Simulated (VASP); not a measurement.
# CsCrCl3 (Pm-3m) in VASP: single point with PBE+U

Aim: the single point of CsCrCl3 with PBE+U.

Program: VASP 6.6.1. These are calculated values, not measurements. Logs are shortened: lines on timing, memory, paths and dates and some standing lists are left out, and cuts for length are marked.

## (1) The crystal as given

It takes space group Pm-3m (No. 221, cubic). The conventional cell has a = 5.003 Å, b = 5.003 Å, c = 5.003 Å, α = 90.00°, β = 90.00°, γ = 90.00°. Around Cs (site symmetry m-3m) lie 12 Cl at 3.54 Å. Around Cr (site symmetry m-3m) lie 6 Cl at 2.50 Å. Cl (site symmetry 4/mmm) is surrounded by 2 Cr at 2.50 Å.

The cell was built by a generator and needn't be a form met in nature.

## (2) Single point, PBE+U, collinear spin, typed start

Contents of INCAR:

```
SYSTEM = CsCrCl3
ALGO = Normal
EDIFF = 1E-7
ENCUT = 520
GGA = PE
ISIF = 2
ISMEAR = -1
ISPIN = 2
LASPH = .TRUE.
LCHARG = .FALSE.
LDAU = .TRUE.
LDAUJ = 0 0 0
LDAUL = -1 2 -1
LDAUPRINT = 1
LDAUTYPE = 2
LDAUU = 0 3.68 0
LMAXMIX = 4
LORBIT = 11
LREAL = .FALSE.
LWAVE = .FALSE.
MAGMOM = 0 3 0 0 0
NBANDS = 33
NELM = 150
PREC = Accurate
SIGMA = 0.05
```

Contents of KPOINTS:

```
k-points
0
G
  5 5 5
  0 0 0
```

Contents of POSCAR:

```
CsCrCl3
1.0
    5.0028826190      0.0000000000      0.0000000000
    0.0000000000      5.0028826190      0.0000000000
    0.0000000000      0.0000000000      5.0028826190
Cs Cr Cl
1 1 3
Direct
    0.5000000000      0.5000000000      0.5000000000
    0.0000000000      0.0000000000      0.0000000000
    0.5000000000      0.0000000000      0.0000000000
    0.0000000000      0.5000000000      0.0000000000
    0.0000000000      0.0000000000      0.5000000000
```

Potentials or basis: VASP PAW PBE potentials, release 64 (Cs_sv, Cr_pv, Cl).

Run with:

```console
$ cat potpaw_PBE.64/Cs_sv/POTCAR potpaw_PBE.64/Cr_pv/POTCAR potpaw_PBE.64/Cl/POTCAR > POTCAR
$ mpirun -np 1 vasp_std > vasp.out
```

OUTCAR:

```text
SYSTEM = CsCrCl3
   EDIFF = 1E-7
   ENCUT = 520
   GGA = PE
   ISIF = 2
   ISMEAR = -1
   ISPIN = 2
   LASPH = .TRUE.
   LORBIT = 11
   LREAL = .FALSE.
   NELM = 150
   PREC = Accurate

 ion  position               nearest neighbor table
   1  0.500  0.500  0.500-
   2  0.000  0.000  0.000-   3 2.50   4 2.50   5 2.50   5 2.50   4 2.50   3 2.50
   3  0.500  0.000  0.000-   2 2.50   2 2.50
   4  0.000  0.500  0.000-   2 2.50   2 2.50
   5  0.000  0.000  0.500-   2 2.50   2 2.50

  LATTYP: Found a simple cubic cell.
 ALAT       =     5.0028826190

  Lattice vectors:

 A1 = (   5.0028826190,   0.0000000000,   0.0000000000)
 A2 = (   0.0000000000,   5.0028826190,   0.0000000000)
 A3 = (   0.0000000000,   0.0000000000,   5.0028826190)

Analysis of symmetry for initial positions (statically):
=====================================================================
 Subroutine PRICEL returns:
 Original cell was already a primitive cell.

 Routine SETGRP: Setting up the symmetry group for a
 simple cubic supercell.

 Subroutine GETGRP returns: Found 48 space group operations
 (whereof 48 operations were pure point group operations)
 out of a pool of 48 trial point group operations.

The static configuration has the point symmetry O_h .

Analysis of symmetry for dynamics (positions and initial velocities):
=====================================================================
 Subroutine PRICEL returns:
 Original cell was already a primitive cell.

 Routine SETGRP: Setting up the symmetry group for a
 simple cubic supercell.

 Subroutine GETGRP returns: Found 48 space group operations
 (whereof 48 operations were pure point group operations)
 out of a pool of 48 trial point group operations.

The dynamic configuration has the point symmetry O_h .

Analysis of structural, dynamic, and magnetic symmetry:
=====================================================================
 Subroutine PRICEL returns:
 Original cell was already a primitive cell.

 Routine SETGRP: Setting up the symmetry group for a
 simple cubic supercell.

 Subroutine GETGRP returns: Found 48 space group operations
 (whereof 48 operations were pure point group operations)
 out of a pool of 48 trial point group operations.

The overall configuration has the point symmetry O_h .

 Subroutine INISYM returns: Found 48 space group operations
 (whereof 48 operations are pure point group operations),
 and found     1 'primitive' translations

----------------------------------------------------------------------------------------

                                     Primitive cell

  volume of cell :     125.2163

  direct lattice vectors                    reciprocal lattice vectors
     5.002882619  0.000000000  0.000000000     0.199884762  0.000000000  0.000000000
     0.000000000  5.002882619  0.000000000     0.000000000  0.199884762  0.000000000
     0.000000000  0.000000000  5.002882619     0.000000000  0.000000000  0.199884762

  length of vectors
     5.002882619  5.002882619  5.002882619     0.199884762  0.199884762  0.199884762

  position of ions in fractional coordinates (direct lattice)
     0.500000000  0.500000000  0.500000000
     0.000000000  0.000000000  0.000000000
     0.500000000  0.000000000  0.000000000
     0.000000000  0.500000000  0.000000000
     0.000000000  0.000000000  0.500000000

  ion indices of the primitive-cell ions
   primitive index   ion index
                 1           1
                 2           2
                 3           3
                 4           4
                 5           5

----------------------------------------------------------------------------------------

 KPOINTS: k-points

Automatic generation of k-mesh.
 Grid dimensions read from file:
 generate k-points for:    5    5    5

 Generating k-lattice:

  Cartesian coordinates                     Fractional coordinates (reciprocal lattice)
     0.039976952  0.000000000  0.000000000     0.200000000  0.000000000  0.000000000
     0.000000000  0.039976952  0.000000000     0.000000000  0.200000000  0.000000000
     0.000000000  0.000000000  0.039976952     0.000000000  0.000000000  0.200000000

  Length of vectors
     0.039976952  0.039976952  0.039976952

  Shift w.r.t. Gamma in fractional coordinates (k-lattice)
[... 26 lines left out ...]
   NGXF,Y,Z  is equivalent  to a cutoff of  26.58, 26.58, 26.58 a.u.
 SYSTEM =  CsCrCl3
   PREC   = accura    normal or accurate (medium, high low for compatibility)
   ISTART =      0    job   : 0-new  1-cont  2-samecut
   ICHARG =      2    charge: 1-file 2-atom 10-const
   ISPIN  =      2    spin polarized calculation?
   LNONCOLLINEAR =      F non collinear calculations
   LSORBIT =      F    spin-orbit coupling
   LASPH  =      T    aspherical Exc in radial PAW
   ENCUT  =  520.0 eV  38.22 Ry    6.18 a.u.   9.30  9.30  9.30*2*pi/ulx,y,z
   NELM   =    150;   NELMIN=  2; NELMDL= -5     # of ELM steps
   EDIFF  = 0.1E-06   stopping-criterion for ELM
   LREAL  =      F    real-space projection
   EDIFFG = 0.1E-05   stopping-criterion for IOM
   NSW    =      0    number of steps for IOM
   IBRION =     -1    ionic relax: 0-MD 1-quasi-New 2-CG
   NFREE  =      0    steps in history (QN), initial steepest desc. (CG)
   ISIF   =      2    stress and relaxation
   ISYM   =      2    0-nonsym 1-usesym 2-fastsym
   POTIM  = 0.5000    time-step for ionic-motion
   TEBEG  =    0.0;   TEEND  =   0.0 temperature during run
   PSTRESS=    0.0 pullay stress
   NELECT =      42.0000    total number of electrons
   NUPDOWN=      -1.0000    fix difference up-down
   EMIN   =  10.00;   EMAX   =-10.00  energy-range for DOS
   EFERMI =   0.00;   METHOD = LEGACY
   ISMEAR =    -1;   SIGMA  =   0.05  broadening in eV -4-tet -1-fermi 0-gaus
   EFERMI_NEDOS =   21; number of points for ismear=-14 and -15
   IALGO  =     38    algorithm
   IMIX   =      4    mixing-type and parameters
     AMIX     =   0.40;   BMIX     =  1.00
     AMIX_MAG =   1.60;   BMIX_MAG =  1.00
  volume/ion in A,a.u.               =      25.04       169.00
  Fermi-wavevector in a.u.,A,eV,Ry     =   1.137464  2.149495 17.603545  1.293824
  Thomas-Fermi vector in A             =   2.274169
   LORBIT       =     11    0 simple, 1 ext, 2 COOP (PROOUT), +10 PAW based schemes
 LDA+U is selected, type is set to LDAUTYPE =  2
   angular momentum for each species LDAUL =    -1    2   -1
   U (eV)           for each species LDAUU =   0.0  3.7  0.0
   J (eV)           for each species LDAUJ =   0.0  0.0  0.0
   GGA     = PE    functional components
   LHFCALC =     F    Hartree Fock is set to
   AEXX    =    0.0000 exact exchange contribution
   IVDW    =     0    specifies the selected vdW correction
   LEPSILON=     F    determine dielectric tensor
   LRPA    =     F    only Hartree local field effects (RPA)
 spin polarized calculation
  energy-cutoff  :      520.00
  volume of cell :      125.22
 maximum number of plane-waves:      3407
 NGX is ok and might be reduce to    40
   NGX = 19   NGY = 19   NGZ = 19

atom =   2  type =  2  l = 2

 onsite density matrix

spin component  1

  0.9230  0.0000  0.0000  0.0000  0.0000
  0.0000  0.9230 -0.0000  0.0000 -0.0000
  0.0000 -0.0000  0.5965 -0.0000 -0.0000
  0.0000  0.0000 -0.0000  0.9230  0.0000
  0.0000 -0.0000 -0.0000  0.0000  0.5965

spin component  2

  0.0149 -0.0000 -0.0000 -0.0000 -0.0000
 -0.0000  0.0149  0.0000 -0.0000 -0.0000
 -0.0000  0.0000  0.0660  0.0000  0.0000
 -0.0000 -0.0000  0.0000  0.0149 -0.0000
 -0.0000 -0.0000  0.0000 -0.0000  0.0660

 occupancies and eigenvectors

  o =  0.0149  v =  0.0000  0.0000  0.0000  0.0000  0.0000  0.0000  0.9993  0.0000 -0.0366  0.0000      0.0000  0.0000  0.0000  0.0000  0.0000  0.0000  0.0000  0.0000  0.0000  0.0000
  o =  0.0149  v =  0.0000  0.0000  0.0000  0.0000  0.0000  0.0000  0.0366 -0.0000  0.9993  0.0000      0.0000  0.0000  0.0000  0.0000  0.0000  0.0000  0.0000  0.0000  0.0000  0.0000
  o =  0.0149  v =  0.0000  0.0000  0.0000  0.0000  0.0000  1.0000  0.0000  0.0000  0.0000  0.0000      0.0000  0.0000  0.0000  0.0000  0.0000  0.0000  0.0000  0.0000  0.0000  0.0000
  o =  0.0660  v =  0.0000  0.0000  0.0000  0.0000  0.0000  0.0000 -0.0000  0.0351 -0.0000 -0.9994      0.0000  0.0000  0.0000  0.0000  0.0000  0.0000  0.0000  0.0000  0.0000  0.0000
  o =  0.0660  v =  0.0000  0.0000  0.0000  0.0000  0.0000  0.0000 -0.0000  0.9994 -0.0000  0.0351      0.0000  0.0000  0.0000  0.0000  0.0000  0.0000  0.0000  0.0000  0.0000  0.0000
  o =  0.5965  v =  0.0000 -0.0000  0.1010 -0.0000  0.9949  0.0000  0.0000  0.0000  0.0000  0.0000      0.0000  0.0000  0.0000  0.0000  0.0000  0.0000  0.0000  0.0000  0.0000  0.0000
  o =  0.5965  v =  0.0000  0.0000 -0.9949  0.0000  0.1010  0.0000  0.0000  0.0000  0.0000  0.0000      0.0000  0.0000  0.0000  0.0000  0.0000  0.0000  0.0000  0.0000  0.0000  0.0000
  o =  0.9230  v =  1.0000  0.0000  0.0000  0.0000  0.0000  0.0000  0.0000  0.0000  0.0000  0.0000      0.0000  0.0000  0.0000  0.0000  0.0000  0.0000  0.0000  0.0000  0.0000  0.0000
  o =  0.9230  v =  0.0000  0.0191  0.0000  0.9998  0.0000  0.0000  0.0000  0.0000  0.0000  0.0000      0.0000  0.0000  0.0000  0.0000  0.0000  0.0000  0.0000  0.0000  0.0000  0.0000
  o =  0.9230  v =  0.0000 -0.9998 -0.0000  0.0191 -0.0000  0.0000  0.0000  0.0000  0.0000  0.0000      0.0000  0.0000  0.0000  0.0000  0.0000  0.0000  0.0000  0.0000  0.0000  0.0000

 number of electron      41.9999990 magnetization       4.0000005

 Free energy of the ion-electron system (eV)
  ---------------------------------------------------
  ext. energy  EPLUGINS =         0.00000000
  ---------------------------------------------------
  free energy    TOTEN  =       -21.13662068 eV

  energy without entropy =      -21.12702399  energy(sigma->0) =      -21.13182233

 E-fermi :   3.2664     XC(G=0):  -9.1093

 val. band max:        3.1624018382   @ k =   0.2000   0.2000   0.0000
 cond. band min:       3.3613981971   @ k =   0.4000   0.4000   0.2000
 fundamental gap:      0.1989963589
 Fermi energy:         3.2664083525

 spin component 1

 k-point     1 :       0.0000    0.0000    0.0000
  band No.  band energies     occupation
      1     -40.7295      1.00000
      2     -40.7295      1.00000
      3     -40.7295      1.00000
      4     -17.5388      1.00000
      5     -12.5784      1.00000
      6     -11.8586      1.00000
[... 349 lines left out ...]
     32      10.6381      0.00000
     33      11.2274      0.00000
 Fermi energy:         3.2664083525

 spin component 2

 k-point     1 :       0.0000    0.0000    0.0000
  band No.  band energies     occupation
      1     -36.8711      1.00000
      2     -36.8711      1.00000
      3     -36.8711      1.00000
      4     -17.5381      1.00000
      5     -12.5682      1.00000
      6     -11.8524      1.00000
[... 349 lines left out ...]
     32      11.8907      0.00000
     33      11.8907      0.00000

------------------------ aborting loop because EDIFF is reached ----------------------------------------

  FORCE on cell =-STRESS in cart. coord.  units (eV):
  Direction    XX          YY          ZZ          XY          YZ          ZX
  --------------------------------------------------------------------------------------
  -------------------------------------------------------------------------------------
  Total        2.2420181      2.2420181      2.2420181     -0.0000000      0.0000000     -0.0000000
  in kB       28.6872396     28.6872396     28.6872396     -0.0000000      0.0000000     -0.0000000
  external PRESSURE =      28.6872396 kB  Pullay stress =       0.0000000 kB

 VOLUME and BASIS-vectors are now :
 -----------------------------------------------------------------------------
  energy-cutoff  :      520.00
  volume of cell :      125.22
      direct lattice vectors                 reciprocal lattice vectors
     5.002882619  0.000000000  0.000000000     0.199884762  0.000000000  0.000000000
     0.000000000  5.002882619  0.000000000     0.000000000  0.199884762  0.000000000
     0.000000000  0.000000000  5.002882619     0.000000000  0.000000000  0.199884762

 POSITION                                       TOTAL-FORCE (eV/Angst)
 -----------------------------------------------------------------------------------
      2.50144      2.50144      2.50144         0.000000      0.000000      0.000000
      0.00000      0.00000      0.00000         0.000000      0.000000      0.000000
      2.50144      0.00000      0.00000         0.000000      0.000000      0.000000
      0.00000      2.50144      0.00000         0.000000      0.000000      0.000000
      0.00000      0.00000      2.50144         0.000000      0.000000      0.000000
 -----------------------------------------------------------------------------------
    total drift:                                0.000000      0.000000     -0.000000

  FREE ENERGIE OF THE ION-ELECTRON SYSTEM (eV)
  ---------------------------------------------------
  free  energy   TOTEN  =       -21.1366206795 eV

  energy  without entropy=      -21.1270239868  energy(sigma->0) =      -21.13182233

 total charge

# of ion       s       p       d       tot
------------------------------------------
    1        1.835   4.720   0.033   6.588
    2        0.179   6.147   4.118  10.444
    3        1.594   3.566   0.000   5.160
    4        1.594   3.566   0.000   5.160
    5        1.594   3.566   0.000   5.160
--------------------------------------------------
tot          6.796  21.566   4.151  32.513

 magnetization (x)

# of ion       s       p       d       tot
------------------------------------------
    1        0.000   0.000   0.000   0.001
    2        0.033   0.024   3.773   3.831
    3        0.002  -0.039   0.000  -0.037
    4        0.002  -0.039   0.000  -0.037
    5        0.002  -0.039   0.000  -0.037
--------------------------------------------------
tot          0.040  -0.093   3.774   3.721
```

It took 67 s on 1 thread of Intel Xeon Platinum 8488C (Sapphire Rapids), shared host; peak memory 0.31 GiB.

What came out:

| Quantity | Value |
| --- | --- |
| Free energy | -21.1366 eV |
| Pressure | 2.9 GPa |
| Band gap on the k mesh | none (metal or under the smearing width) |
| Net moment | 4.00 μB per cell |
| Site moments | Cs +0.00; Cr +3.83; Cl -0.04 μB |
| Valence electrons inside the program's atomic spheres | Cs 6.59; Cr 10.44; Cl 5.16 |

Eigenvalues of the final occupation matrices:
| site | spin | trace | eigenvalues |
| --- | --- | --- | --- |
| site 2 d | 1 | 3.96 | 0.60 0.60 0.92 0.92 0.92 |
| site 2 d | 2 | 0.18 | 0.01 0.01 0.01 0.07 0.07 |

Caveat: a cell with one magnetic atom can't hold antiferromagnetic order, which such compounds often take. The state reached can hang on the start; a lower one may exist.
